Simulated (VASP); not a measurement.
# MgSO (Cm) in VASP: single point with PBE

Aim: the single point of MgSO with PBE.

Everything below comes from runs of VASP 6.6.1. Logs are shortened: lines on timing, memory, paths and dates and some standing lists are left out, and cuts for length are marked.

## Step 1: The cell of the first run

Symmetry: Cm, No. 8, monoclinic system. Conventional cell: a = 7.056 Å, b = 3.549 Å, c = 7.759 Å, α = 90.00°, β = 108.27°, γ = 90.00°. Within 2.8 Å of Mg (site symmetry m) lie 3 O at 2.11 to 2.22 Å and 3 S at 2.52 Å. Mg (site symmetry m) has 3 O at 2.17 to 2.23 Å and 3 S at 2.56 to 2.58 Å within 2.9 Å. Within 2.0 Å of O (site symmetry m) lie 1 O at 1.51 Å. O (site symmetry m) has 1 O at 1.51 Å within 2.0 Å. S (site symmetry m) has 1 S at 2.09 Å and 3 Mg at 2.52 Å within 2.8 Å. Within 2.8 Å of S (site symmetry m) lie 1 S at 2.09 Å and 3 Mg at 2.56 to 2.58 Å and 1 O at 2.63 Å.

## Step 2: Single point, PBE

INCAR

```
SYSTEM = MgSO
ALGO = Normal ; EDIFF = 1E-7
ENCUT = 520 ; GGA = PE
ISIF = 2 ; ISMEAR = 0
LASPH = .TRUE. ; LCHARG = .FALSE.
LREAL = .FALSE. ; LWAVE = .FALSE.
NBANDS = 23 ; NELM = 100
PREC = Accurate ; SIGMA = 0.01
```

KPOINTS

```
k-points
0
G
  8 4 8
  0 0 0
```

POSCAR

```
MgSO
1.0
    3.5491437630      0.0000000000      0.0000000000
    0.0000000000      7.7586538850      0.0000000000
    1.7745718820      1.1059768750      3.3501995570
Mg O S
2 2 2
Direct
    0.4354463103      0.2167583416      0.1291073794
    0.6891906610      0.8421176369      0.6216186780
    0.9720234016      0.0584547593      0.0559531968
    0.1602569968      0.0053543604      0.6794860064
    0.8046232031      0.3813054366      0.3907535938
    0.9384594271      0.6625234853      0.1230811458
```

Potentials or basis: VASP PAW PBE potentials, release 64 (Mg, O, S).

Launch:

```bash
> cat potpaw_PBE.64/Mg/POTCAR potpaw_PBE.64/O/POTCAR potpaw_PBE.64/S/POTCAR > POTCAR
> mpirun -np 1 vasp_std > vasp.out
```

OUTCAR:

```text
SYSTEM = MgSO
   EDIFF = 1E-7
   ENCUT = 520
   GGA = PE
   ISIF = 2
   ISMEAR = 0
   LASPH = .TRUE.
   LREAL = .FALSE.
   NELM = 100
   PREC = Accurate

 ion  position               nearest neighbor table
   1  0.435  0.217  0.129-   4 2.11   3 2.22   3 2.22   5 2.52   5 2.52   5 2.52   2 3.38   2 3.38

   2  0.689  0.842  0.622-   3 2.17   4 2.23   4 2.23   6 2.56   6 2.58   6 2.58   1 3.38   1 3.38

   3  0.972  0.058  0.056-   4 1.51   2 2.17   1 2.22   1 2.22
   4  0.160  0.005  0.679-   3 1.51   1 2.11   2 2.23   2 2.23
   5  0.805  0.381  0.391-   6 2.09   1 2.52   1 2.52   1 2.52
   6  0.938  0.663  0.123-   5 2.09   2 2.56   2 2.58   2 2.58

  LATTYP: Found a base centered monoclinic cell.
 ALAT       =     7.0560674373
 B/A-ratio  =     0.5029917577
 C/A-ratio  =     1.0995719576
 COS(beta)  =    -0.3134825127

  Lattice vectors:

 A1 = (   1.7745718810,  -1.1059768750,  -3.3501995570)
 A2 = (  -1.7745718820,  -1.1059768750,  -3.3501995570)
 A3 = (   0.0000000000,   7.7586538850,   0.0000000000)

Analysis of symmetry for initial positions (statically):
=====================================================================
 Subroutine PRICEL returns:
 Original cell was already a primitive cell.

 Routine SETGRP: Setting up the symmetry group for a
 base centered monoclinic supercell.

 Subroutine GETGRP returns: Found  2 space group operations
 (whereof  2 operations were pure point group operations)
 out of a pool of  4 trial point group operations.

The static configuration has the point symmetry C_1h.

Analysis of symmetry for dynamics (positions and initial velocities):
=====================================================================
 Subroutine PRICEL returns:
 Original cell was already a primitive cell.

 Routine SETGRP: Setting up the symmetry group for a
 base centered monoclinic supercell.

 Subroutine GETGRP returns: Found  2 space group operations
 (whereof  2 operations were pure point group operations)
 out of a pool of  4 trial point group operations.

The dynamic configuration has the point symmetry C_1h.

 Subroutine INISYM returns: Found  2 space group operations
 (whereof  2 operations are pure point group operations),
 and found     1 'primitive' translations

----------------------------------------------------------------------------------------

                                     Primitive cell

  volume of cell :      92.2530

  direct lattice vectors                    reciprocal lattice vectors
     3.549143763  0.000000000  0.000000000     0.281758099  0.000000000 -0.149244841
     0.000000000  7.758653885  0.000000000     0.000000000  0.128888337 -0.042548964
     1.774571882  1.105976875  3.350199557     0.000000000  0.000000000  0.298489682

  length of vectors
     3.549143763  7.758653885  3.949193245     0.318844239  0.135729945  0.298489682

  position of ions in fractional coordinates (direct lattice)
     0.435446310  0.216758342  0.129107379
     0.689190661  0.842117637  0.621618678
     0.972023402  0.058454759  0.055953197
     0.160256997  0.005354360  0.679486006
     0.804623203  0.381305437  0.390753594
     0.938459427  0.662523485  0.123081146

  ion indices of the primitive-cell ions
   primitive index   ion index
                 1           1
                 2           2
                 3           3
                 4           4
                 5           5
                 6           6

----------------------------------------------------------------------------------------

 KPOINTS: k-points

Automatic generation of k-mesh.
 Grid dimensions read from file:
 generate k-points for:    8    4    8

 Generating k-lattice:

  Cartesian coordinates                     Fractional coordinates (reciprocal lattice)
     0.035219762  0.000000000 -0.018655605     0.125000000  0.000000000  0.000000000
     0.000000000  0.032222084 -0.010637241     0.000000000  0.250000000 -0.000000000
     0.000000000  0.000000000  0.037311210     0.000000000  0.000000000  0.125000000

  Length of vectors
     0.039855530  0.033932486  0.037311210

  Shift w.r.t. Gamma in fractional coordinates (k-lattice)
     0.000000000  0.000000000  0.000000000

 Subroutine IBZKPT returns following result:
 ===========================================

 Found     78 irreducible k-points:

 Following reciprocal coordinates:
            Coordinates               Weight
  0.000000  0.000000  0.000000      1.000000
  0.125000  0.000000 -0.000000      4.000000
  0.250000  0.000000 -0.000000      4.000000
  0.375000  0.000000  0.000000      4.000000
  0.500000  0.000000 -0.000000      2.000000
  0.000000  0.250000  0.000000      2.000000
[... 16 lines left out ...]
 -0.375000  0.000000  0.125000      4.000000
 -0.250000  0.000000  0.125000      4.000000
 [... further k-points ...]
   k-points           NKPTS =     78   k-points in BZ     NKDIM =     78   number of bands    NBANDS=     23
   number of dos      NEDOS =    301   number of ions     NIONS =      6
   total plane-waves  NPLWV =  50400
   dimension x,y,z NGX =    28 NGY =   60 NGZ =   30
   dimension x,y,z NGXF=    56 NGYF=  120 NGZF=   60
   ions per type =               2   2   2
   NGX,Y,Z   is equivalent  to a cutoff of  13.12, 12.86, 12.63 a.u.
   NGXF,Y,Z  is equivalent  to a cutoff of  26.23, 25.71, 25.26 a.u.
 SYSTEM =  MgSO
   PREC   = accura    normal or accurate (medium, high low for compatibility)
   ISTART =      0    job   : 0-new  1-cont  2-samecut
   ICHARG =      2    charge: 1-file 2-atom 10-const
   ISPIN  =      1    spin polarized calculation?
   LNONCOLLINEAR =      F non collinear calculations
   LSORBIT =      F    spin-orbit coupling
   LASPH  =      T    aspherical Exc in radial PAW
   ENCUT  =  520.0 eV  38.22 Ry    6.18 a.u.   6.60 14.43  7.34*2*pi/ulx,y,z
   NELM   =    100;   NELMIN=  2; NELMDL= -5     # of ELM steps
   EDIFF  = 0.1E-06   stopping-criterion for ELM
   LREAL  =      F    real-space projection
   EDIFFG = 0.1E-05   stopping-criterion for IOM
   NSW    =      0    number of steps for IOM
   IBRION =     -1    ionic relax: 0-MD 1-quasi-New 2-CG
   NFREE  =      0    steps in history (QN), initial steepest desc. (CG)
   ISIF   =      2    stress and relaxation
   ISYM   =      2    0-nonsym 1-usesym 2-fastsym
   POTIM  = 0.5000    time-step for ionic-motion
   TEBEG  =    0.0;   TEEND  =   0.0 temperature during run
   PSTRESS=    0.0 pullay stress
   NELECT =      28.0000    total number of electrons
   NUPDOWN=      -1.0000    fix difference up-down
   EMIN   =  10.00;   EMAX   =-10.00  energy-range for DOS
   EFERMI =   0.00;   METHOD = LEGACY
   ISMEAR =     0;   SIGMA  =   0.01  broadening in eV -4-tet -1-fermi 0-gaus
   EFERMI_NEDOS =   21; number of points for ismear=-14 and -15
   IALGO  =     38    algorithm
   IMIX   =      4    mixing-type and parameters
     AMIX     =   0.40;   BMIX     =  1.00
     AMIX_MAG =   1.60;   BMIX_MAG =  1.00
  volume/ion in A,a.u.               =      15.38       103.76
  Fermi-wavevector in a.u.,A,eV,Ry     =   1.100189  2.079056 16.468707  1.210416
  Thomas-Fermi vector in A             =   2.236596
   LORBIT       =      0    0 simple, 1 ext, 2 COOP (PROOUT), +10 PAW based schemes
   GGA     = PE    functional components
   LHFCALC =     F    Hartree Fock is set to
   AEXX    =    0.0000 exact exchange contribution
   IVDW    =     0    specifies the selected vdW correction
   LEPSILON=     F    determine dielectric tensor
   LRPA    =     F    only Hartree local field effects (RPA)
 non-spin polarized calculation
 Gauss-broadening in eV      SIGMA  =   0.01
  energy-cutoff  :      520.00
  volume of cell :       92.25
 maximum number of plane-waves:      2502
 NGX is ok and might be reduce to    28
   NGX = 13   NGY = 29   NGZ = 15

 number of electron      27.9999999 magnetization

 Free energy of the ion-electron system (eV)
  ---------------------------------------------------
  ext. energy  EPLUGINS =         0.00000000
  ---------------------------------------------------
  free energy    TOTEN  =       -27.97586989 eV

  energy without entropy =      -27.97586989  energy(sigma->0) =      -27.97586989

 E-fermi :   4.2155     XC(G=0):  -9.4694

 val. band max:        4.1504536989   @ k =   0.0000   0.0000   0.0000
 cond. band min:       4.8709861163   @ k =   0.0000  -0.2500   0.2500
 fundamental gap:      0.7205324175
 Fermi energy:         4.2154836615

 k-point     1 :       0.0000    0.0000    0.0000
  band No.  band energies     occupation
      1     -18.1897      2.00000
      2     -12.0311      2.00000
      3     -10.9615      2.00000
      4      -7.6509      2.00000
      5      -4.1958      2.00000
      6      -1.9660      2.00000
[... 15 lines left out ...]
     22      12.0036      0.00000
     23      12.6231      0.00000

 k-point     2 :       0.1250    0.0000   -0.0000
  band No.  band energies     occupation
      1     -18.1578      2.00000
      2     -12.0896      2.00000
      3     -10.8943      2.00000
      4      -7.5534      2.00000
      5      -4.1256      2.00000
      6      -2.0364      2.00000
[... 15 lines left out ...]
     22      12.0330      0.00000
     23      12.3127      0.00000

 k-point     3 :       0.2500    0.0000   -0.0000
  band No.  band energies     occupation
      1     -18.0784      2.00000
      2     -12.2305      2.00000
      3     -10.7229      2.00000
      4      -7.2982      2.00000
      5      -3.9404      2.00000
      6      -2.2464      2.00000
[... 15 lines left out ...]
     22      11.9627      0.00000
     23      12.0492      0.00000
[... 495 lines left out ...]
 k-point    23 :      -0.3750    0.0000    0.1250
  band No.  band energies     occupation
      1     -17.9507      2.00000
      2     -12.5103      2.00000
      3     -10.4864      2.00000
      4      -6.9082      2.00000
      5      -3.4234      2.00000
      6      -2.8378      2.00000
[... 15 lines left out ...]
     22      12.4341      0.00000
     23      13.4568      0.00000

 k-point    24 :      -0.2500    0.0000    0.1250
  band No.  band energies     occupation
      1     -18.0036      2.00000
      2     -12.4695      2.00000
      3     -10.6439      2.00000
      4      -7.1367      2.00000
      5      -3.5467      2.00000
      6      -2.5489      2.00000
[... 15 lines left out ...]
     22      12.1257      0.00000
     23      12.3650      0.00000

 [... further k-points ...]
[... 5 lines left out ...]
  --------------------------------------------------------------------------------------
  -------------------------------------------------------------------------------------
  Total       -0.2419360     -0.2508944     -0.0719339      0.0000000      0.1970823     -0.0000000
  in kB       -4.2017525     -4.3573351     -1.2492901      0.0000000      3.4227694     -0.0000000
  external PRESSURE =      -3.2694592 kB  Pullay stress =       0.0000000 kB

 VOLUME and BASIS-vectors are now :
 -----------------------------------------------------------------------------
  energy-cutoff  :      520.00
  volume of cell :       92.25
      direct lattice vectors                 reciprocal lattice vectors
     3.549143763  0.000000000  0.000000000     0.281758099  0.000000000 -0.149244841
     0.000000000  7.758653885  0.000000000     0.000000000  0.128888337 -0.042548964
     1.774571882  1.105976875  3.350199557     0.000000000  0.000000000  0.298489682

 POSITION                                       TOTAL-FORCE (eV/Angst)
 -----------------------------------------------------------------------------------
      1.77457      1.82454      0.43254         0.000000     -0.020945      0.011810
      3.54914      7.22120      2.08255        -0.000000      0.015034     -0.011099
      3.54914      0.51541      0.18745         0.000000      0.090392      0.135401
      1.77457      0.79304      2.27641        -0.000000     -0.078441     -0.141770
      3.54914      3.39058      1.30910        -0.000000      0.077948     -0.040191
      3.54914      5.27642      0.41235         0.000000     -0.083988      0.045849
 -----------------------------------------------------------------------------------
    total drift:                                0.000005     -0.000110      0.000423

  FREE ENERGIE OF THE ION-ELECTRON SYSTEM (eV)
  ---------------------------------------------------
  free  energy   TOTEN  =       -27.9758698896 eV

  energy  without entropy=      -27.9758698896  energy(sigma->0) =      -27.97586989
```

Wall time 3.7 min (1 thread of Intel Xeon 6975P-C, shared host); peak memory 0.31 GiB.

What came out:

```yaml
Free_energy: -27.9759 eV
Pressure: -0.3 GPa
Largest_force: 0.163 eV/Å
Band_gap_on_the_k_mesh: 0.72 eV, indirect (least direct gap 0.99 eV)
```

Forces in eV/Å, atoms in the order of the input:
```
Mg   0.000 -0.021  0.012
Mg   0.000  0.015 -0.011
O    0.000  0.090  0.135
O    0.000 -0.078 -0.142
S    0.000  0.078 -0.040
S    0.000 -0.084  0.046
```

Stress tensor (GPa, compression positive):
```
-0.42  0.00  0.00
 0.00 -0.44  0.34
 0.00  0.34 -0.12
```

A k mesh can miss the band edges.
